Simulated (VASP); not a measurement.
Given:

```
CELL_PARAMETERS angstrom
     -2.07593     2.07593     3.98677
      2.07593    -2.07593     3.98677
      2.07593     2.07593    -3.98677
ATOMIC_POSITIONS crystal
  Ga 0.75000 0.25000 0.50000
  Ga 0.25000 0.75000 0.50000
  Ga 0.50000 0.50000 0.00000
  Au 0.00000 0.00000 0.00000
```

These are PBEsol GGA, VASP's PBE PAW potentials (set 64) (plane waves; VASP) values and carry that method's errors. Numerical set-up: 400 eV cut-off, 12×12×12 Γ-centred mesh, tetrahedra with Blöchl corrections, potentials Ga_d Au.

The cores are frozen, which limits the accuracy of field gradients.

Problem. Give the principal components of the electric field gradient (V/Å²) and the asymmetry η at each nucleus.

Solution. 
```csv
atom,Vxx,Vyy,Vzz,η
Ga1,1.0,1.0,-2.0,0.01
Ga2,1.0,1.0,-2.0,0.01
Ga3,9.5,9.5,-19.0,0.00
Au4,3.2,3.2,-6.4,0.00
```

Every site lies on a fourfold axis (rotation or rotoinversion), so η is exactly zero by symmetry; the 0.01 at Ga1 and Ga2 is numerical noise.

The structure comes from a computed database's Ga3Au entry (I4/mmm); how it stands against other phases isn't given here. It was relaxed first, which changed the volume by -7 %.
